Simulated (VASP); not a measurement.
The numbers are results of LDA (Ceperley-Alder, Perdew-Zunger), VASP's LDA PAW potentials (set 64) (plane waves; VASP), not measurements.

A VASP calculation is set up with these files.

### POSCAR
```
SrTe
1
   -0.0000000000     2.8097746531     2.8097746531
    2.8097746531     0.0000000000     2.8097746531
    2.8097746531     2.8097746531     0.0000000000
Sr Te
1 1
Direct
  0.0000000000   0.0000000000   0.0000000000
  0.5000000000   0.5000000000   0.5000000000
```

KPOINTS:
```
Automatic mesh
0
Gamma
11 11 11
0 0 0
```

INCAR:
```
ALGO = Normal
EDIFF = 1E-6
EDIFFG = -0.02
ENCUT = 500
IBRION = 2
ISIF = 3
ISMEAR = 1
LASPH = .True.
LCHARG = .False.
LMAXMIX = 4
LREAL = .False.
LWAVE = .False.
NELM = 100
NSW = 40
PREC = Accurate
PSTRESS = 450
SIGMA = 0.1
SYSTEM = SrTe
```

POTCAR, in this order: Sr_sv Te (LDA.64 set). Program: vasp_std.

The resulting files:

OUTCAR:
```
 ion  position               nearest neighbor table
   1  0.000  0.000  0.000-   2 2.81   2 2.81   2 2.81   2 2.81   2 2.81   2 2.81
   2  0.500  0.500  0.500-   1 2.81   1 2.81   1 2.81   1 2.81   1 2.81   1 2.81
  LATTYP: Found a face centered cubic cell.
 ALAT       =     5.6195493062
 Subroutine PRICEL returns:
 Original cell was already a primitive cell.
 Subroutine GETGRP returns: Found 48 space group operations
The static configuration has the point symmetry O_h .
The dynamic configuration has the point symmetry O_h .
 Subroutine INISYM returns: Found 48 space group operations
 Subroutine IBZKPT returns following result:
 Found     56 irreducible k-points:

 Following reciprocal coordinates:
            Coordinates               Weight
  0.000000  0.000000  0.000000      1.000000
  0.090909  0.000000  0.000000      8.000000
  0.181818  0.000000  0.000000      8.000000
  0.272727  0.000000  0.000000      8.000000
  0.363636  0.000000  0.000000      8.000000
  0.454545  0.000000  0.000000      8.000000
  0.090909  0.090909  0.000000      6.000000
  0.181818  0.090909  0.000000     24.000000
  0.272727  0.090909  0.000000     24.000000
  0.363636  0.090909  0.000000     24.000000
  0.454545  0.090909  0.000000     24.000000
 -0.454545  0.090909  0.000000     24.000000
 -0.363636  0.090909  0.000000     24.000000
 -0.272727  0.090909  0.000000     24.000000
 -0.181818  0.090909  0.000000     24.000000
 -0.090909  0.090909  0.000000     12.000000
  0.181818  0.181818  0.000000      6.000000
  0.272727  0.181818  0.000000     24.000000
  0.363636  0.181818  0.000000     24.000000
  0.454545  0.181818  0.000000     24.000000
 -0.454545  0.181818  0.000000     24.000000
 -0.363636  0.181818  0.000000     24.000000
 -0.272727  0.181818  0.000000     24.000000
 -0.181818  0.181818  0.000000     12.000000
...
```

OSZICAR:
```
       N       E                     dE             d eps       ncg     rms          rms(c)
DAV:   1     0.748011843599E+02    0.74801E+02   -0.75346E+03  1344   0.121E+03
DAV:   2    -0.352175838149E+01   -0.78323E+02   -0.73601E+02  1720   0.222E+02
DAV:   3    -0.683982170884E+01   -0.33181E+01   -0.32789E+01  1796   0.429E+01
DAV:   4    -0.697308760727E+01   -0.13327E+00   -0.13314E+00  1984   0.800E+00
DAV:   5    -0.697454710314E+01   -0.14595E-02   -0.14594E-02  1760   0.866E-01    0.440E+01
DAV:   6    -0.685794751651E+01    0.11660E+00   -0.66240E-02  1544   0.209E+00    0.259E+01
DAV:   7    -0.681414469894E+01    0.43803E-01   -0.85162E-02  1928   0.254E+00    0.825E-01
DAV:   8    -0.681264939941E+01    0.14953E-02   -0.64636E-03  1544   0.543E-01    0.197E-01
DAV:   9    -0.681268239295E+01   -0.32994E-04   -0.27628E-04  1940   0.136E-01    0.917E-02
DAV:  10    -0.681268157816E+01    0.81479E-06   -0.26592E-05  1812   0.423E-02    0.297E-02
DAV:  11    -0.681268234068E+01   -0.76251E-06   -0.27443E-06  1640   0.125E-02
   1 F= 0.56481312E+01 E0= 0.56482065E+01  d E =0.564813E+01
```

File OUTCAR:
```
------------------------ aborting loop because EDIFF is reached ----------------------------------------
  FORCE on cell =-STRESS in cart. coord.  units (eV):
  Direction    XX          YY          ZZ          XY          YZ          ZX
  --------------------------------------------------------------------------------------
  Total       12.4797776     12.4797776     12.4797776      0.0000000      0.0000000      0.0000000
  in kB      450.6848539    450.6848539    450.6848539      0.0000000      0.0000000      0.0000000
  external PRESSURE =       0.6848539 kB  Pullay stress =     450.0000000 kB
  volume of cell :       44.37
      direct lattice vectors                 reciprocal lattice vectors
     0.000000000  2.809774653  2.809774653    -0.177950214  0.177950214  0.177950214
     2.809774653  0.000000000  2.809774653     0.177950214 -0.177950214  0.177950214
     2.809774653  2.809774653  0.000000000     0.177950214  0.177950214 -0.177950214
 POSITION                                       TOTAL-FORCE (eV/Angst)
 -----------------------------------------------------------------------------------
      0.00000      0.00000      0.00000         0.000000     -0.000000     -0.000000
      2.80977      2.80977      2.80977        -0.000000      0.000000      0.000000
 -----------------------------------------------------------------------------------
    total drift:                               -0.000000      0.000000      0.000000
  FREE ENERGIE OF THE ION-ELECTRON SYSTEM (eV)
  ---------------------------------------------------
  free  energy   TOTEN  =        -6.8126823407 eV

  energy  without entropy=       -6.8124564187  energy(sigma->0) =       -6.81260703
  enthalpy is  TOTEN    =         5.6481312253 eV   P V=       12.4608135660

 reached required accuracy - stopping structural energy minimisation
```
(Selected blocks of OUTCAR.)

The compound is SrTe in the rock salt structure. It was relaxed first under an external pressure of 45 GPa.
